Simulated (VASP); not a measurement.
Output of a VASP run:

OUTCAR:
```
 ion  position               nearest neighbor table
   1  0.333  0.667  0.625-   3 2.57   3 2.57   3 2.57   6 2.57   6 2.57   6 2.57
   2  0.667  0.333  0.125-   4 2.57   4 2.57   4 2.57   5 2.57   5 2.57   5 2.57
   3  0.667  0.333  0.744-   1 2.57   1 2.57   1 2.57
   4  0.333  0.667  0.244-   2 2.57   2 2.57   2 2.57
   5  0.000  0.000  0.006-   2 2.57   2 2.57   2 2.57
   6  0.000  0.000  0.506-   1 2.57   1 2.57   1 2.57
  LATTYP: Found a hexagonal cell.
 ALAT       =     3.6552231601
 C/A-ratio  =     3.3820289764
 Subroutine PRICEL returns:
 Original cell was already a primitive cell.
 Subroutine GETGRP returns: Found 12 space group operations
The static configuration has the point symmetry C_3v.
 The point group associated with its full space group is C_6v.
The dynamic configuration has the point symmetry C_3v.
 Subroutine INISYM returns: Found 12 space group operations
 Subroutine IBZKPT returns following result:
 Found     14 irreducible k-points:

 Following reciprocal coordinates:
            Coordinates               Weight
  0.000000  0.000000  0.000000      1.000000
  0.166667  0.000000  0.000000      6.000000
  0.333333  0.000000  0.000000      6.000000
  0.500000  0.000000  0.000000      3.000000
  0.166667  0.166667  0.000000      6.000000
  0.333333  0.166667  0.000000     12.000000
  0.333333  0.333333  0.000000      2.000000
  0.000000  0.000000  0.500000      1.000000
  0.166667  0.000000  0.500000      6.000000
  0.333333  0.000000  0.500000      6.000000
  0.500000  0.000000  0.500000      3.000000
  0.166667  0.166667  0.500000      6.000000
  0.333333  0.166667  0.500000     12.000000
  0.333333  0.333333  0.500000      2.000000
   k-points           NKPTS =     14   k-points in BZ     NKDIM =     14   number of bands    NBANDS=     31
   number of dos      NEDOS =    301   number of ions     NIONS =      6
   total plane-waves  NPLWV =  48384
   dimension x,y,z NGX =    24 NGY =   24 NGZ =   84
   dimension x,y,z NGXF=    48 NGYF=   48 NGZF=  168
   ions per type =               2   4
   PREC   = accura    normal or accurate (medium, high low for compatibility)
   ISTART =      0    job   : 0-new  1-cont  2-samecut
   ICHARG =      2    charge: 1-file 2-atom 10-const
   ISPIN  =      1    spin polarized calculation?
   LNONCOLLINEAR =      F non collinear calculations
   LSORBIT =      F    spin-orbit coupling
   INIWAV =      1    electr: 0-lowe 1-rand  2-diag
   ENCUT  =  400.0 eV  29.40 Ry    5.42 a.u.   5.96  5.96 20.16*2*pi/ulx,y,z
   NELM   =    100;   NELMIN=  2; NELMDL= -5     # of ELM steps
   EDIFF  = 0.1E-05   stopping-criterion for ELM
   LREAL  =      F    real-space projection
   NLSPLINE    = F    spline interpolate recip. space projectors
   LMAXMIX     =    4 max onsite mixed and CHGCAR
   VOSKOWN=      0    Vosko Wilk Nusair interpolation
   EDIFFG = -.2E-01   stopping-criterion for IOM
   NSW    =     60    number of steps for IOM
   NBLOCK =      1;   KBLOCK =     60    inner block; outer block
   IBRION =      2    ionic relax: 0-MD 1-quasi-New 2-CG
   NFREE  =      1    steps in history (QN), initial steepest desc. (CG)
   ISIF   =      3    stress and relaxation
   ISYM   =      2    0-nonsym 1-usesym 2-fastsym
   TEIN   =    0.0    initial temperature
   TEBEG  =    0.0;   TEEND  =   0.0 temperature during run
   SMASS  =  -3.00    Nose mass-parameter (am)
   PSTRESS=    0.0 pullay stress
   NELECT =      52.0000    total number of electrons
   EFERMI =   0.00;   METHOD = LEGACY
   ISMEAR =     0;   SIGMA  =   0.05  broadening in eV -4-tet -1-fermi 0-gaus
   IALGO  =     38    algorithm
   LDIAG  =      T    sub-space diagonalisation (order eigenvalues)
   IMIX   =      4    mixing-type and parameters
     AMIX     =   0.40;   BMIX     =  1.00
     AMIX_MAG =   1.60;   BMIX_MAG =  1.00
     AMIN     =   0.10
   GGA     = PS    functional components
   VOSKOWN =     0    Vosko Wilk Nusair interpolation
   LHFCALC =     F    Hartree Fock is set to
   LHFONE  =     F    Hartree Fock one center treatment
...
```

File OSZICAR:
```
...
DAV:   1    -0.285791951809E+02   -0.49945E-01   -0.34602E+00  1039   0.148E+01    0.149E+00
DAV:   2    -0.285450679620E+02    0.34127E-01   -0.22443E-01  1127   0.474E+00    0.739E-01
DAV:   3    -0.285327201163E+02    0.12348E-01   -0.20954E-02  1147   0.154E+00    0.418E-01
DAV:   4    -0.285294704371E+02    0.32497E-02   -0.78123E-03  1177   0.855E-01    0.146E-01
DAV:   5    -0.285294978935E+02   -0.27456E-04   -0.12524E-03  1008   0.293E-01    0.101E-01
DAV:   6    -0.285294480205E+02    0.49873E-04   -0.12802E-04  1272   0.133E-01    0.193E-02
DAV:   7    -0.285294526593E+02   -0.46388E-05   -0.30328E-05  1141   0.591E-02    0.151E-02
DAV:   8    -0.285294531491E+02   -0.48986E-06   -0.19656E-06   710   0.113E-02
   9 F= -.28529453E+02 E0= -.28529453E+02  d E =-.132277E-02
       N       E                     dE             d eps       ncg     rms          rms(c)
DAV:   1    -0.285320239003E+02   -0.25712E-02   -0.93072E-02  1055   0.281E+00    0.279E-01
DAV:   2    -0.285303625095E+02    0.16614E-02   -0.70397E-03  1148   0.969E-01    0.150E-01
DAV:   3    -0.285297955274E+02    0.56698E-03   -0.11039E-03  1174   0.366E-01    0.724E-02
DAV:   4    -0.285297083061E+02    0.87221E-04   -0.24307E-04  1269   0.133E-01    0.268E-02
DAV:   5    -0.285297080577E+02    0.24844E-06   -0.31720E-05  1085   0.458E-02    0.150E-02
DAV:   6    -0.285297087835E+02   -0.72587E-06   -0.30835E-06   825   0.197E-02
  10 F= -.28529709E+02 E0= -.28529709E+02  d E =-.255634E-03
       N       E                     dE             d eps       ncg     rms          rms(c)
DAV:   1    -0.285314422600E+02   -0.17342E-02   -0.65711E-02  1055   0.237E+00    0.234E-01
DAV:   2    -0.285302704363E+02    0.11718E-02   -0.49705E-03  1156   0.814E-01    0.127E-01
DAV:   3    -0.285298724470E+02    0.39799E-03   -0.76939E-04  1174   0.304E-01    0.621E-02
DAV:   4    -0.285298097926E+02    0.62654E-04   -0.17376E-04  1253   0.113E-01    0.223E-02
DAV:   5    -0.285298099814E+02   -0.18886E-06   -0.23699E-05  1030   0.402E-02    0.126E-02
DAV:   6    -0.285298107719E+02   -0.79045E-06   -0.20159E-06   753   0.171E-02
  11 F= -.28529811E+02 E0= -.28529811E+02  d E =-.357623E-03
       N       E                     dE             d eps       ncg     rms          rms(c)
DAV:   1    -0.285300415094E+02   -0.23153E-03   -0.88234E-03  1055   0.872E-01    0.854E-02
DAV:   2    -0.285298824679E+02    0.15904E-03   -0.66628E-04  1186   0.300E-01    0.469E-02
DAV:   3    -0.285298293515E+02    0.53116E-04   -0.10199E-04  1182   0.110E-01    0.231E-02
DAV:   4    -0.285298218155E+02    0.75360E-05   -0.23915E-05  1269   0.420E-02    0.807E-03
DAV:   5    -0.285298222054E+02   -0.38984E-06   -0.29777E-06   748   0.143E-02
  12 F= -.28529822E+02 E0= -.28529822E+02  d E =-.369056E-03
       N       E                     dE             d eps       ncg     rms          rms(c)
DAV:   1    -0.285302155274E+02   -0.39371E-03   -0.80977E-03  1077   0.830E-01    0.108E-01
DAV:   2    -0.285300272055E+02    0.18832E-03   -0.59740E-04  1084   0.281E-01    0.480E-02
DAV:   3    -0.285299722637E+02    0.54942E-04   -0.14424E-04  1222   0.114E-01    0.217E-02
DAV:   4    -0.285299629148E+02    0.93489E-05   -0.22778E-05  1242   0.462E-02    0.777E-03
DAV:   5    -0.285299614516E+02    0.14632E-05   -0.37914E-06   800   0.161E-02    0.325E-03
DAV:   6    -0.285299610089E+02    0.44273E-06   -0.81661E-07   504   0.824E-03
  13 F= -.28529961E+02 E0= -.28529961E+02  d E =-.138803E-03
```

OUTCAR:
```
------------------------ aborting loop because EDIFF is reached ----------------------------------------
  FORCE on cell =-STRESS in cart. coord.  units (eV):
  Direction    XX          YY          ZZ          XY          YZ          ZX
  --------------------------------------------------------------------------------------
  Total        0.0811563      0.0811563     -0.0478436     -0.0000000      0.0000000     -0.0000000
  in kB        0.9337344      0.9337341     -0.5504586     -0.0000000      0.0000000     -0.0000000
  external PRESSURE =       0.4390033 kB  Pullay stress =       0.0000000 kB
  volume of cell :      139.25
      direct lattice vectors                 reciprocal lattice vectors
     3.649508476  0.000000000  0.000000000     0.274009502  0.158199483 -0.000000000
    -1.824754238  3.160566581  0.000000000    -0.000000000  0.316398967 -0.000000000
     0.000000000  0.000000000 12.072859200    -0.000000000 -0.000000000  0.082830420
  FREE ENERGIE OF THE ION-ELECTRON SYSTEM (eV)
  ---------------------------------------------------
  free  energy   TOTEN  =       -28.5299610089 eV

  energy  without entropy=      -28.5299610089  energy(sigma->0) =      -28.52996101

 reached required accuracy - stopping structural energy minimisation
```
(Selected blocks of OUTCAR.)

POSCAR:
```
SnS2
1
    3.6552231601    -0.0000000000     0.0000000000
   -1.8276115801     3.1655156407    -0.0000000000
    0.0000000000    -0.0000000000    12.3620706426
Sn S
2 4
Direct
  0.3333330000   0.6666670000   0.6250048656
  0.6666670000   0.3333330000   0.1250048656
  0.6666670000   0.3333330000   0.7438709379
  0.3333330000   0.6666670000   0.2438709379
  1.0000000000   1.0000000000   0.0061241965
  0.0000000000   0.0000000000   0.5061241965
```

### Question
Write an INCAR and KPOINTS that could have produced this output.

### Answer
Several could match; the one computed here: the input of the run itself, PBEsol GGA, plane waves, VASP's PBE PAW potentials (set 64).

**INCAR**
```
! general
SYSTEM =SnS2
PREC   =Accurate
ENCUT  =400   ! plane-wave cut-off (eV)
LREAL  =.FALSE.   ! projection in real space or not
LASPH  =.TRUE.

! electronic loop
EDIFF  =1E-6   ! SCF stop (eV)
NELM   =100   ! most electronic steps
ALGO   =Normal
LMAXMIX=4   ! l cut-off of mixed one-centre charges

! smearing
ISMEAR =0   ! Gaussian
SIGMA  =0.05   ! width (eV)

! functional
GGA    =PS   ! PBEsol

! ions
IBRION =2   ! conjugate gradients
NSW    =60
ISIF   =3   ! ions, shape and volume
EDIFFG =-0.02   ! ionic stop

! output
LWAVE  =.FALSE.
LCHARG =.FALSE.
```

### KPOINTS
```
Automatic mesh
0
Gamma
6 6 2
0 0 0
```

POTCAR, in this order: Sn_d S (PBE.64 set). Program: vasp_std.

Energy and stress use the plane-wave basis of the starting cell. Without a dispersion term in the relaxation, distances and binding between the weakly bound layers, chains or molecules are unreliable, and so is what depends on them.

The structure comes from a computed database's SnS2 entry (P6_3mc); how it stands against other phases isn't given here. This run relaxes it. Symmetry was kept, so distortions that lower it aren't found. The start is the result of an earlier pass.
